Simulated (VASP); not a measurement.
All values below come from PBE GGA, VASP's PBE PAW potentials (set 64) (plane waves; VASP).

The input files of a VASP run:

File POSCAR:
```
C
1
    1.2476390000    -2.0829290000     0.0000000000
    1.2476390000     2.0829290000     0.0000000000
    0.0000000000     0.0000000000     6.7160230000
C
4
Direct
  0.0000000000   0.0000000000   0.2500000000
  0.0000000000   0.0000000000   0.7500000000
  0.3333330000   0.6666670000   0.2500000000
  0.6982810000   0.3649470000   0.7500000000
```

INCAR:
```
ALGO = Normal
EDIFF = 1E-2
ENCUT = 520
GGA = PE
ISIF = 2
ISMEAR = 1
LASPH = .TRUE.
LCHARG = .FALSE.
LREAL = .FALSE.
LWAVE = .FALSE.
NELM = 100
PREC = Accurate
SIGMA = 0.1
SYSTEM = C
```

KPOINTS:
```
Automatic mesh
0
Gamma
13 13 4
0 0 0
```

POTCAR, in this order: C (PBE.64 set). Program: vasp_std.

The run wrote:

File OUTCAR:
```
 ion  position               nearest neighbor table
   1  0.000  0.000  0.250-   3 1.39   3 1.43   3 1.43
   2  0.000  0.000  0.750-   4 1.36   4 1.39   4 1.50
   3  0.333  0.667  0.250-   1 1.39   1 1.43   1 1.43
   4  0.698  0.365  0.750-   2 1.36   2 1.39   2 1.50
  LATTYP: Found a base centered orthorhombic cell.
 ALAT       =     2.4952780000
 B/A-ratio  =     1.6694965451
 C/A-ratio  =     2.6914928918
 Subroutine PRICEL returns:
 Original cell was already a primitive cell.
 Subroutine GETGRP returns: Found  2 space group operations
The static configuration has the point symmetry C_1 .
 The point group associated with its full space group is C_1h.
The dynamic configuration has the point symmetry C_1 .
 Subroutine INISYM returns: Found  2 space group operations
 Subroutine IBZKPT returns following result:
 Found    255 irreducible k-points:

 Following reciprocal coordinates:
            Coordinates               Weight
  0.000000  0.000000  0.000000      1.000000
  0.076923 -0.000000  0.000000      2.000000
 -0.000000  0.076923  0.000000      2.000000
  0.153846  0.000000  0.000000      2.000000
  0.000000  0.153846  0.000000      2.000000
  0.230769 -0.000000  0.000000      2.000000
 -0.000000  0.230769  0.000000      2.000000
  0.307692  0.000000  0.000000      2.000000
  0.000000  0.307692  0.000000      2.000000
  0.384615  0.000000  0.000000      2.000000
  0.000000  0.384615  0.000000      2.000000
  0.461538 -0.000000  0.000000      2.000000
 -0.000000  0.461538  0.000000      2.000000
  0.076923  0.076923  0.000000      2.000000
  0.153846  0.076923  0.000000      2.000000
  0.076923  0.153846  0.000000      2.000000
  0.230769  0.076923  0.000000      2.000000
  0.076923  0.230769  0.000000      2.000000
  0.307692  0.076923  0.000000      2.000000
  0.076923  0.307692  0.000000      2.000000
  0.384615  0.076923  0.000000      2.000000
  0.076923  0.384615  0.000000      2.000000
  0.461538  0.076923  0.000000      2.000000
  0.076923  0.461538  0.000000      2.000000
 -0.461538  0.076923  0.000000      2.000000
  0.076923 -0.461538  0.000000      2.000000
 -0.384615  0.076923  0.000000      2.000000
  0.076923 -0.384615  0.000000      2.000000
 -0.307692  0.076923  0.000000      2.000000
  0.076923 -0.307692  0.000000      2.000000
 -0.230769  0.076923  0.000000      2.000000
  0.076923 -0.230769  0.000000      2.000000
 -0.153846  0.076923  0.000000      2.000000
  0.076923 -0.153846  0.000000      2.000000
 -0.076923  0.076923  0.000000      2.000000
  0.153846  0.153846  0.000000      2.000000
  0.230769  0.153846  0.000000      2.000000
  0.153846  0.230769  0.000000      2.000000
  0.307692  0.153846  0.000000      2.000000
  0.153846  0.307692  0.000000      2.000000
   k-points           NKPTS =    255   k-points in BZ     NKDIM =    255   number of bands    NBANDS=     12
   number of dos      NEDOS =    301   number of ions     NIONS =      4
   total plane-waves  NPLWV =  16200
   dimension x,y,z NGX =    18 NGY =   18 NGZ =   50
   dimension x,y,z NGXF=    36 NGYF=   36 NGZF=  100
   ions per type =               4
   PREC   = accura    normal or accurate (medium, high low for compatibility)
   ISTART =      0    job   : 0-new  1-cont  2-samecut
   ICHARG =      2    charge: 1-file 2-atom 10-const
   ISPIN  =      1    spin polarized calculation?
   LNONCOLLINEAR =      F non collinear calculations
   LSORBIT =      F    spin-orbit coupling
   INIWAV =      1    electr: 0-lowe 1-rand  2-diag
   ENCUT  =  520.0 eV  38.22 Ry    6.18 a.u.   4.51  4.51 12.49*2*pi/ulx,y,z
...
```

File OSZICAR:
```
       N       E                     dE             d eps       ncg     rms          rms(c)
DAV:   1     0.494133260749E+02    0.49413E+02   -0.83680E+03  6160   0.123E+03
DAV:   2    -0.353448532210E+02   -0.84758E+02   -0.77687E+02  8568   0.230E+02
DAV:   3    -0.391030468490E+02   -0.37582E+01   -0.37255E+01  7896   0.499E+01
DAV:   4    -0.391483350435E+02   -0.45288E-01   -0.45231E-01  7536   0.641E+00
DAV:   5    -0.391491853282E+02   -0.85028E-03   -0.84952E-03  5816   0.899E-01    0.923E+00
DAV:   6    -0.372021117421E+02    0.19471E+01   -0.19114E+00  7144   0.978E+00    0.539E+00
DAV:   7    -0.365876924784E+02    0.61442E+00   -0.21134E+00  7296   0.104E+01    0.148E+00
DAV:   8    -0.365956466266E+02   -0.79541E-02   -0.66511E-02  7072   0.182E+00
   1 F= -.36595647E+02 E0= -.36595693E+02  d E =0.139631E-03
```

**OUTCAR**
```
------------------------ aborting loop because EDIFF is reached ----------------------------------------
  FORCE on cell =-STRESS in cart. coord.  units (eV):
  Direction    XX          YY          ZZ          XY          YZ          ZX
  --------------------------------------------------------------------------------------
  Total       -1.1270067      6.2412573      1.2833995      0.9319371      0.0000000      0.0000000
  in kB      -51.7286933    286.4686416     58.9069934     42.7751545      0.0000000      0.0000000
  external PRESSURE =      97.8823139 kB  Pullay stress =       0.0000000 kB
  volume of cell :       34.91
      direct lattice vectors                 reciprocal lattice vectors
     1.247639000 -2.082929000  0.000000000     0.400756950 -0.240046588  0.000000000
     1.247639000  2.082929000  0.000000000     0.400756950  0.240046588  0.000000000
     0.000000000  0.000000000  6.716023000     0.000000000  0.000000000  0.148897644
 POSITION                                       TOTAL-FORCE (eV/Angst)
 -----------------------------------------------------------------------------------
      0.00000      0.00000      1.67901         0.012063      0.519229      0.000000
      0.00000      0.00000      5.03702         4.235094     -0.151323      0.000000
      1.24764      0.69431      1.67901        -0.005788     -0.523339      0.000000
      1.32652     -0.69431      5.03702        -4.241369      0.155433      0.000000
 -----------------------------------------------------------------------------------
    total drift:                               -0.000867      0.000363      0.000000
  FREE ENERGIE OF THE ION-ELECTRON SYSTEM (eV)
  ---------------------------------------------------
  free  energy   TOTEN  =       -36.5956466266 eV

  energy  without entropy=      -36.5957862572  energy(sigma->0) =      -36.59569317
```
(Selected blocks of OUTCAR.)

**OUTCAR**
```
 val. band max:        4.6844321131   @ k =   0.3077   0.3846   0.0000

 cond. band min:       4.8815584474   @ k =   0.3077   0.3846   0.0000


 Fermi energy:         4.8088890027

 k-point     1 :       0.0000    0.0000    0.0000
  band No.  band energies     occupation
      1     -15.0600      2.00000
      2     -14.7658      2.00000
      3      -3.8820      2.00000
      4      -1.9428      2.00000
      5       0.5665      2.00000
      6       1.6713      2.00000
      7       1.7873      2.00000
      8       3.0061      2.00000
      9       8.9667      0.00000
     10      11.5020      0.00000
     11      12.7908      0.00000
     12      13.4866      0.00000

 k-point     2 :       0.0769   -0.0000    0.0000
  band No.  band energies     occupation
      1     -14.9196      2.00000
      2     -14.6278      2.00000
      3      -3.7134      2.00000
      4      -1.7860      2.00000
      5       0.3391      2.00000
      6       1.1140      2.00000
      7       1.4830      2.00000
      8       2.2960      2.00000
      9       9.1278      0.00000
     10      11.8752      0.00000
     11      13.0448      0.00000
     12      13.9875      0.00000

 k-point     3 :      -0.0000    0.0769    0.0000
  band No.  band energies     occupation
      1     -14.9208      2.00000
      2     -14.6292      2.00000
      3      -3.7100      2.00000
      4      -1.7810      2.00000
      5       0.0869      2.00000
      6       1.1148      2.00000
      7       1.4824      2.00000
      8       2.6237      2.00000
      9       9.1338      0.00000
     10      12.0525      0.00000
     11      13.0440      0.00000
     12      13.9881      0.00000

 k-point     4 :       0.1538    0.0000    0.0000
  band No.  band energies     occupation
      1     -14.4997      2.00000
      2     -14.2153      2.00000
      3      -3.2114      2.00000
      4      -1.3214      2.00000
      5      -0.3748      2.00000
      6      -0.3173      2.00000
...
```

The compound is C in a distorted graphite structure: the cell is strained in the plane and the fourth atom is moved off its ideal site, hence the large forces and the low symmetry. Nothing was relaxed. The band edges are those on this k-mesh, not a converged gap. The run is one of a series of settings (EDIFF = 1E-2 against 1E-6 in the base run), some of them coarse on purpose. This EDIFF is loose, so the energy, forces and stress are rough.
